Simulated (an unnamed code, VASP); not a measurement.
MoSeS in VASP and in the unnamed code

The input INCAR:

```
PREC = Accurate
ENCUT = 520
EDIFF = 1E-6
ISMEAR = 0
SIGMA = 0.04
LREAL = False
LASPH = True
NELM = 100
ALGO = Normal
ISIF = 2
LWAVE = False
LCHARG = False
LDIPOL = True
IDIPOL = 3
DIPOL = 0.5 0.5 0.617
GGA = PS
NBANDS = 20
```

Contents of KPOINTS:

```
Automatic mesh
0
Gamma
  12 12 1
```

The input POSCAR:

```
MoSeS
1.0
    3.2356011325      0.0000000000      0.0000000000
   -1.6178005663      2.8021127773      0.0000000000
    0.0000000000      0.0000000000     24.5200000000
S Mo Se
1 1 1
Direct
    0.0000000000      0.0000000000      0.5534776713
    0.3333333333      0.6666666667      0.6147975939
    0.0000000000      0.0000000000      0.6835215252
```

Input for the unnamed code:

```yaml
crystal:
  lattice:
    - [3.2356011325, 0.0, 0.0]
    - [-1.6178005663, 2.8021127773, 0.0]
    - [0.0, 0.0, 24.52]
  atoms:
    - { symbol: S, position: [0.0, 0.0, 0.5534776713] }
    - { symbol: Mo, position: [0.3333333333, 0.6666666667, 0.6147975939] }
    - { symbol: Se, position: [0.0, 0.0, 0.6835215252] }
basis:
  ecutwfc: 420
kpoints:
  mp_grid: { grid: [12, 12, 1] }
hamiltonian:
  xc: pbesol
  pseudopotentials: { kind: paw, paw: { folder: soft_1 } }
scf:
  occupations: { method: gaussian, width: 0.04 }
  n_extra_bands: 7
  max_iter: 160
output:
  forces: true
  eigenvalues: true
  write_density: true
  write_potential: true
  elf: true
  volumetric_format: npy
efield:
  axis: 3
  dipole_correction: true
```

Alike in both runs: task single point; functional PBEsol; k mesh 12 × 12 × 1; occupations gaussian, width 0.04 eV; no spin polarisation.

```csv
,VASP,unnamed code
version,VASP 6.6.1,unnamed code
potentials or method,"VASP PAW PBE potentials, release 64 (S, Mo_sv, Se)","scalar-relativistic, plane waves, PAW"
plane-wave cutoff (eV),520,420
valence electrons in the cell,26,36
```

The unnamed code gave:

```
gap on the k mesh at the Fermi level (eV) : 1.49
least direct gap on the mesh (eV)         : 1.58
rms of the force components (eV/Å)        : 0.074
```

Estimate VASP's values.

gap on the k mesh at the Fermi level (eV): 1.50; least direct gap on the mesh (eV): 1.58; rms of the force components (eV/Å): 0.070.

Atom by atom the forces differ by 0.021 eV/Å (rms over components). With one functional, cell and mesh, what is left measures potentials, basis and numerics. The two sets of potentials don't hold the same shells in valence. The unnamed code warned: «pseudo_functional_mismatch».

Caveats: the PAW data sets were made with another functional, which shifts forces and pressure a little (VASP). A hybrid or GW would open this gap; PBEsol tends to underestimate it.

How long it took:

- unnamed code: 3.1 s of wall time on 2 threads of an AMD EPYC 9R45 (Zen 5), started by `dft run input.yaml --threads 2 --pin off --max-ram 5120MiB --backend cpu --events-out ev --progress --plain --runs-dir out`.

Each run was timed once on a host shared with other jobs, which can slow it. A time includes anything else that the run computed. The unnamed code was a development build.
